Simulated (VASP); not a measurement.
Method: PBE GGA, VASP's PBE PAW potentials (set 64) (plane waves; VASP).

The input files of a VASP run:

### KPOINTS
```
Automatic mesh
0
Gamma
4 4 4
0 0 0
```

**INCAR**
```
! general
SYSTEM  = Zn8S4Se4
PREC    = Accurate
ENCUT   = 400   ! plane-wave cut-off (eV)
LREAL   = Auto   ! projection in real space or not
LASPH   = .TRUE.   ! aspherical one-centre terms

! electronic loop
EDIFF   = 1E-6   ! SCF stop (eV)
NELM    = 100
ALGO    = Normal   ! blocked Davidson
LMAXMIX = 4   ! l cut-off of mixed one-centre charges

! smearing
ISMEAR  = 0
SIGMA   = 0.05   ! width (eV)

! functional
GGA     = PE   ! PBE

! output
LWAVE   = .TRUE.
LCHARG  = .FALSE.
```

File POSCAR:
```
Zn8S4Se4
1
    0.0000000000     5.5881366707     5.5881366707
    5.5883742838     0.0003577437     5.5877789270
    5.5883742838     5.5877789270     0.0003577437
Zn Se S
8 4 4
Direct
  0.9928511237   0.9934548937   0.0064804364
  0.9895267521   0.0037032704   0.5037032704
  0.0030667073   0.5037032704   0.0037032704
  0.9928511237   0.5064804364   0.4934548937
  0.5072135462   0.0064804364   0.9934548937
  0.5097839112   0.9964856966   0.4964856966
  0.4972446956   0.4964856966   0.9964856966
  0.5072135462   0.4934548937   0.5064804364
  0.1254630527   0.1245369473   0.1245369473
  0.1257812761   0.1250435042   0.6250435042
  0.1254630527   0.6245369473   0.6245369473
  0.6241317153   0.6250435042   0.1250435042
  0.1255368576   0.6250647710   0.1250647710
  0.6247695196   0.1252304804   0.1252304804
  0.6243336004   0.1250647710   0.6250647710
  0.6247695196   0.6252304804   0.6252304804
```

POTCAR, in this order: Zn Se S (PBE.64 set). Program: vasp_std.

The run wrote:

**OUTCAR**
```
 ion  position               nearest neighbor table
   1  0.993  0.993  0.006-  14 2.38  13 2.38  10 2.46   9 2.46
   2  0.990  0.004  0.504-  15 2.36  10 2.45  11 2.45   9 2.45
   3  0.003  0.504  0.004-  13 2.36  12 2.45   9 2.45  11 2.45
   4  0.993  0.506  0.493-  16 2.38  13 2.38  10 2.46  11 2.46
   5  0.507  0.006  0.993-  14 2.38  15 2.38  12 2.46   9 2.46
   6  0.510  0.996  0.496-  14 2.40  16 2.40  15 2.40  10 2.48
   7  0.497  0.496  0.996-  14 2.40  16 2.40  13 2.40  12 2.48
   8  0.507  0.493  0.506-  16 2.38  15 2.38  12 2.46  11 2.46
   9  0.125  0.125  0.125-   2 2.45   3 2.45   5 2.46   1 2.46
  10  0.126  0.125  0.625-   2 2.45   1 2.46   4 2.46   6 2.48
  11  0.125  0.625  0.625-   2 2.45   3 2.45   8 2.46   4 2.46
  12  0.624  0.625  0.125-   3 2.45   5 2.46   8 2.46   7 2.48
  13  0.126  0.625  0.125-   3 2.36   1 2.38   4 2.38   7 2.40
  14  0.625  0.125  0.125-   1 2.38   5 2.38   6 2.40   7 2.40
  15  0.624  0.125  0.625-   2 2.36   8 2.38   5 2.38   6 2.40
  16  0.625  0.625  0.625-   4 2.38   8 2.38   7 2.40   6 2.40
  LATTYP: Found a body centered orthorhombic cell.
 ALAT       =     7.9018068161
 B/A-ratio  =     1.0001280532
 C/A-ratio  =     1.4144547985
 Subroutine PRICEL returns:
 Original cell was already a primitive cell.
 Subroutine GETGRP returns: Found  4 space group operations
The static configuration has the point symmetry C_1 .
 The point group associated with its full space group is C_2v.
The dynamic configuration has the point symmetry C_1 .
 Subroutine INISYM returns: Found  4 space group operations
 Subroutine IBZKPT returns following result:
 Found     18 irreducible k-points:

 Following reciprocal coordinates:
            Coordinates               Weight
  0.000000  0.000000  0.000000      1.000000
  0.250000  0.000000  0.000000      4.000000
  0.500000  0.000000  0.000000      2.000000
  0.000000  0.250000  0.000000      4.000000
  0.250000  0.250000 -0.000000      4.000000
  0.500000  0.250000 -0.000000      8.000000
 -0.250000  0.250000 -0.000000      8.000000
...
```

File OSZICAR:
```
       N       E                     dE             d eps       ncg     rms          rms(c)
DAV:   1     0.114559515213E+04    0.11456E+04   -0.54903E+04  3096   0.164E+03
DAV:   2     0.132973544566E+03   -0.10126E+04   -0.97002E+03  3096   0.414E+02
DAV:   3    -0.435009001939E+02   -0.17647E+03   -0.17144E+03  3456   0.158E+02
DAV:   4    -0.540330644892E+02   -0.10532E+02   -0.10463E+02  3554   0.390E+01
DAV:   5    -0.542359158848E+02   -0.20285E+00   -0.20241E+00  3456   0.541E+00    0.164E+01
DAV:   6    -0.512810209461E+02    0.29549E+01   -0.63153E+00  4684   0.392E+01    0.123E+01
DAV:   7    -0.514161843049E+02   -0.13516E+00   -0.73062E+00  3488   0.777E+00    0.530E+00
DAV:   8    -0.513412735292E+02    0.74911E-01   -0.54192E-01  3888   0.714E+00    0.221E+00
DAV:   9    -0.513487870099E+02   -0.75135E-02   -0.12324E-01  3896   0.408E+00    0.658E-01
DAV:  10    -0.513481085244E+02    0.67849E-03   -0.10119E-02  3784   0.178E+00    0.404E-01
DAV:  11    -0.513485012006E+02   -0.39268E-03   -0.42045E-03  3992   0.378E-01    0.239E-01
DAV:  12    -0.513490453969E+02   -0.54420E-03   -0.91216E-04  3560   0.216E-01    0.882E-02
DAV:  13    -0.513491406039E+02   -0.95207E-04   -0.48505E-04  3848   0.479E-01    0.465E-02
DAV:  14    -0.513491422585E+02   -0.16546E-05   -0.16420E-04  3560   0.168E-01    0.245E-02
DAV:  15    -0.513491511799E+02   -0.89214E-05   -0.50925E-05  3660   0.690E-02    0.142E-02
DAV:  16    -0.513491508663E+02    0.31361E-06   -0.12405E-05  3728   0.562E-02    0.445E-03
DAV:  17    -0.513491515950E+02   -0.72867E-06   -0.35605E-06  2740   0.125E-02
   1 F= -.51349152E+02 E0= -.51349152E+02  d E =-.329337E-11
```

OUTCAR:
```
------------------------ aborting loop because EDIFF is reached ----------------------------------------
  FORCE on cell =-STRESS in cart. coord.  units (eV):
  Direction    XX          YY          ZZ          XY          YZ          ZX
  --------------------------------------------------------------------------------------
  Total       -0.0908579     -0.0842732     -0.0842732      0.0000000      0.0136786      0.0000000
  in kB       -0.4171377     -0.3869066     -0.3869066      0.0000000      0.0628000      0.0000000
  external PRESSURE =      -0.3969836 kB  Pullay stress =       0.0000000 kB
  volume of cell :      348.97
      direct lattice vectors                 reciprocal lattice vectors
     0.000000000  5.588136671  5.588136671    -0.089471459  0.089475263  0.089475263
     5.588374284  0.000357744  5.587778927     0.089471459 -0.089486721  0.089486721
     5.588374284  5.587778927  0.000357744     0.089471459  0.089486721 -0.089486721
 POSITION                                       TOTAL-FORCE (eV/Angst)
 -----------------------------------------------------------------------------------
      5.58801      5.58475     11.09940         0.000100     -0.013875     -0.013091
      2.83558      8.34419      5.55048         0.016734     -0.003308     -0.003308
      2.83558      0.03801      2.83172         0.016734      0.003308      0.003308
      5.58801      8.30569      8.37847         0.000100     -0.013091     -0.013875
      5.58801      8.38559      2.87095         0.000100      0.013875      0.013091
      8.34328      5.62335      8.41706        -0.012024     -0.001080     -0.001080
      8.34328      8.34699      5.55328        -0.012024      0.001080      0.001080
      5.58801      5.66466      5.59188         0.000100      0.013091      0.013875
      1.39192      1.39703      1.39703        -0.010440      0.000000      0.000000
      4.19177      4.19553      1.40182        -0.002842      0.007927      0.007927
      6.98029      4.19110      4.19110        -0.010440      0.000000      0.000000
      4.19177      4.18667      6.98038        -0.002842     -0.007927     -0.007927
      4.19200      1.40058      4.19429         0.001527      0.011084      0.011084
      1.39967      4.19110      4.19110         0.006844     -0.000000      0.000000
      4.19200      6.98163      4.18792         0.001527     -0.011084     -0.011084
      6.98804      6.98517      6.98517         0.006844     -0.000000      0.000000
 -----------------------------------------------------------------------------------
    total drift:                               -0.002792     -0.000011     -0.000014
  FREE ENERGIE OF THE ION-ELECTRON SYSTEM (eV)
  ---------------------------------------------------
  free  energy   TOTEN  =       -51.3491515950 eV

  energy  without entropy=      -51.3491515950  energy(sigma->0) =      -51.34915159
```
(Selected blocks of OUTCAR.)

File OUTCAR:
```
 val. band max:        1.6993064595   @ k =   0.0000   0.0000   0.0000

 cond. band min:       3.1293302604   @ k =   0.0000   0.0000   0.0000


 Fermi energy:         1.9158746468

 k-point     1 :       0.0000    0.0000    0.0000
  band No.  band energies     occupation
      1     -11.4119      2.00000
      2     -10.6305      2.00000
      3     -10.6034      2.00000
      4     -10.6017      2.00000
      5     -10.5837      2.00000
      6     -10.3561      2.00000
      7     -10.3214      2.00000
      8     -10.3059      2.00000
      9      -4.7707      2.00000
     10      -4.7646      2.00000
     11      -4.7590      2.00000
     12      -4.7406      2.00000
     13      -4.7322      2.00000
     14      -4.7279      2.00000
     15      -4.6647      2.00000
     16      -4.6626      2.00000
     17      -4.6597      2.00000
     18      -4.6394      2.00000
     19      -4.6313      2.00000
     20      -4.6251      2.00000
     21      -4.6223      2.00000
     22      -4.6161      2.00000
     23      -4.4773      2.00000
     24      -4.4706      2.00000
     25      -4.4659      2.00000
     26      -4.4613      2.00000
     27      -4.4559      2.00000
     28      -4.4493      2.00000
     29      -4.3746      2.00000
     30      -4.3690      2.00000
     31      -4.3464      2.00000
     32      -4.3322      2.00000
     33      -4.3217      2.00000
     34      -4.3198      2.00000
     35      -4.3171      2.00000
     36      -4.3165      2.00000
     37      -4.3150      2.00000
     38      -4.2934      2.00000
     39      -4.2701      2.00000
     40      -4.2569      2.00000
     41      -4.2537      2.00000
     42      -4.1904      2.00000
     43      -4.1788      2.00000
     44      -4.1786      2.00000
     45      -4.1636      2.00000
     46      -4.1457      2.00000
     47      -4.1409      2.00000
     48      -4.1286      2.00000
     49      -3.6056      2.00000
     50      -3.4871      2.00000
     51      -3.4805      2.00000
...
```
